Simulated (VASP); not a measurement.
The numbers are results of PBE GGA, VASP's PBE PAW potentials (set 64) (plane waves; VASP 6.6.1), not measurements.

VASP ran on this input.

**INCAR**
```
SYSTEM = K
PREC = Accurate
ENCUT = 400
EDIFF = 1E-7
NELM = 100
ALGO = Normal
LREAL = .FALSE.
LASPH = .TRUE.
ISMEAR = -5
GGA = PE
LWAVE = .FALSE.
LCHARG = .TRUE.
LORBIT = 11
NEDOS = 601
ISIF = 2
```

**POSCAR**
```
K
1
   -2.6400000000     2.6400000000     2.6400000000
    2.6400000000    -2.6400000000     2.6400000000
    2.6400000000     2.6400000000    -2.6400000000
K
1
Direct
  0.0000000000   0.0000000000   0.0000000000
```

File KPOINTS:
```
Automatic
0
gamma
11 11 11
0 0 0
```

POTCAR, in this order: K_sv (PBE.64 set). Program: vasp_std.

What VASP printed:

OSZICAR:
```
       N       E                     dE             d eps       ncg     rms          rms(c)
DAV:   1     0.381635158731E+02    0.38164E+02   -0.32257E+03   896   0.702E+02
DAV:   2     0.239379941950E-01   -0.38140E+02   -0.37928E+02   904   0.196E+02
DAV:   3    -0.102609065727E+01   -0.10500E+01   -0.10490E+01  1464   0.297E+01
DAV:   4    -0.104613580579E+01   -0.20045E-01   -0.20047E-01  1384   0.273E+00
DAV:   5    -0.104631959033E+01   -0.18378E-03   -0.18360E-03  1592   0.180E-01    0.201E+00
DAV:   6    -0.104639414922E+01   -0.74559E-04   -0.13536E-03  1400   0.273E-01    0.125E+00
DAV:   7    -0.104672671566E+01   -0.33257E-03   -0.29460E-03  1456   0.390E-01    0.573E-02
DAV:   8    -0.104678599286E+01   -0.59277E-04   -0.13786E-04  1352   0.165E-01    0.165E-02
DAV:   9    -0.104679384501E+01   -0.78521E-05   -0.15208E-05  1464   0.303E-02    0.551E-03
DAV:  10    -0.104679472082E+01   -0.87581E-06   -0.13975E-06  1440   0.889E-03    0.121E-03
DAV:  11    -0.104679463979E+01    0.81026E-07   -0.29936E-08  1128   0.181E-03
   1 F= -.10467946E+01 E0= -.10467946E+01  d E =0.000000E+00
```

**OUTCAR**
```
------------------------ aborting loop because EDIFF is reached ----------------------------------------
  FORCE on cell =-STRESS in cart. coord.  units (eV):
  Direction    XX          YY          ZZ          XY          YZ          ZX
  --------------------------------------------------------------------------------------
  Total       -0.0005235     -0.0005235     -0.0005235      0.0000000      0.0000000      0.0000000
  in kB       -0.0113958     -0.0113958     -0.0113958      0.0000000      0.0000000      0.0000000
  external PRESSURE =      -0.0113958 kB  Pullay stress =       0.0000000 kB
  volume of cell :       73.60
      direct lattice vectors                 reciprocal lattice vectors
    -2.640000000  2.640000000  2.640000000     0.000000000  0.189393939  0.189393939
     2.640000000 -2.640000000  2.640000000     0.189393939  0.000000000  0.189393939
     2.640000000  2.640000000 -2.640000000     0.189393939  0.189393939  0.000000000
 POSITION                                       TOTAL-FORCE (eV/Angst)
 -----------------------------------------------------------------------------------
      0.00000      0.00000      0.00000        -0.000000      0.000000     -0.000000
 -----------------------------------------------------------------------------------
    total drift:                               -0.000000     -0.000000      0.000000
  FREE ENERGIE OF THE ION-ELECTRON SYSTEM (eV)
  ---------------------------------------------------
  free  energy   TOTEN  =        -1.0467946398 eV

  energy  without entropy=       -1.0467946398  energy(sigma->0) =       -1.04679464

 total charge

# of ion       s       p       d       tot
------------------------------------------
    1        1.980   5.552   0.005   7.537
```
(Selected blocks of OUTCAR.)

OUTCAR:
```
 val. band max:       -0.1334118284   @ k =  -0.3636   0.4545   0.0909

 cond. band min:      -0.0398433283   @ k =   0.1818   0.1818   0.1818


 Fermi energy:        -0.0842425908

 k-point     1 :       0.0000    0.0000    0.0000
  band No.  band energies     occupation
      1     -32.2542      2.00000
      2     -15.7033      2.00000
      3     -15.7033      2.00000
      4     -15.7033      2.00000
      5      -2.2765      2.00000
      6       4.1723      0.00000
      7       4.1723      0.00000
      8       4.1723      0.00000

 k-point     2 :       0.0909    0.0000    0.0000
  band No.  band energies     occupation
      1     -32.2539      2.00000
      2     -15.7087      2.00000
      3     -15.7051      2.00000
      4     -15.7033      2.00000
      5      -2.1737      2.00000
      6       4.0133      0.00000
      7       4.0392      0.00000
      8       4.2542      0.00000

 k-point     3 :       0.1818    0.0000    0.0000
  band No.  band energies     occupation
      1     -32.2530      2.00000
      2     -15.7232      2.00000
      3     -15.7100      2.00000
      4     -15.7033      2.00000
      5      -1.8710      2.00000
      6       3.4171      0.00000
      7       3.7397      0.00000
      8       4.4963      0.00000

 k-point     4 :       0.2727    0.0000    0.0000
  band No.  band energies     occupation
      1     -32.2519      2.00000
      2     -15.7420      2.00000
      3     -15.7163      2.00000
      4     -15.7032      2.00000
      5      -1.3844      2.00000
      6       2.6043      0.00000
      7       3.4265      0.00000
      8       4.8991      0.00000

 k-point     5 :       0.3636    0.0000    0.0000
  band No.  band energies     occupation
      1     -32.2508      2.00000
      2     -15.7592      2.00000
      3     -15.7221      2.00000
      4     -15.7032      2.00000
      5      -0.7410      2.09044
      6       1.7468      0.00000
      7       3.1871      0.00000
...
```

For a metal the tetrahedron method with Blöchl corrections gives inexact stress and forces.

The crystal is K in the bcc structure, a metal with no gap: the printed "val. band max" and "cond. band min" are only the levels on this k-mesh just below and above the Fermi energy, not band edges. The cell was not relaxed at this level.
